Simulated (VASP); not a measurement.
These are PBEsol GGA with spin-orbit coupling, VASP's PBE PAW potentials (set 64) (plane waves; VASP) values and carry that method's errors.

A VASP calculation is set up with these files.

### KPOINTS
```
Automatic mesh
0
Gamma
13 13 13
0 0 0
```

**KPOINTS_OPT**
```
k-points along high-symmetry lines
8
Line-mode
Reciprocal
  0.000000   0.000000   0.000000 ! GAMMA
  0.500000   0.000000   0.500000 ! X

  0.500000   0.000000   0.500000 ! X
  0.625000   0.250000   0.625000 ! U

  0.375000   0.375000   0.750000 ! K
  0.000000   0.000000   0.000000 ! GAMMA

  0.000000   0.000000   0.000000 ! GAMMA
  0.500000   0.500000   0.500000 ! L

  0.500000   0.500000   0.500000 ! L
  0.500000   0.250000   0.750000 ! W

  0.500000   0.250000   0.750000 ! W
  0.500000   0.000000   0.500000 ! X
```

**POSCAR**
```
NbN
1
    0.0000000000     2.1886747133     2.1886747133
    2.1886747133    -0.0000000000     2.1886747133
    2.1886747133     2.1886747133     0.0000000000
Nb N
1 1
Direct
  1.0000000000   0.0000000000   0.0000000000
  0.5000000000   0.5000000000   0.5000000000
```

**INCAR**
```
ALGO  =  Normal
EDIFF  =  1E-6
ENCUT  =  520
GGA  =  PS
GGA_COMPAT  =  .FALSE.
ISMEAR  =  0
LASPH  =  .TRUE.
LCHARG  =  .FALSE.
LMAXMIX  =  4
LREAL  =  .FALSE.
LSORBIT  =  .TRUE.
LWAVE  =  .FALSE.
MAGMOM  =  0 0 0 0 0 0
NELM  =  100
PREC  =  Accurate
SIGMA  =  0.05
SYSTEM  =  NbN
```

POTCAR, in this order: Nb_sv N (PBE.64 set). Program: vasp_ncl.

What will the output report for the number of irreducible k-points (NKPTS), number of bands (NBANDS), largest plane-wave count, number of space-group operations, FFT grid (NGX, NGY, NGZ)?

```
Quantity                                      Result
--------------------------------------  ------------
number of irreducible k-points (NKPTS)            84
number of bands (NBANDS)                          26
largest plane-wave count                        1152
number of space-group operations                  48
FFT grid (NGX, NGY, NGZ)                24 × 24 × 24
```

The compound is NbN in the rock salt structure, the cubic δ form, which competes with hexagonal ones. It was relaxed first. VASP warned that the highest band is occupied, so more bands are needed.
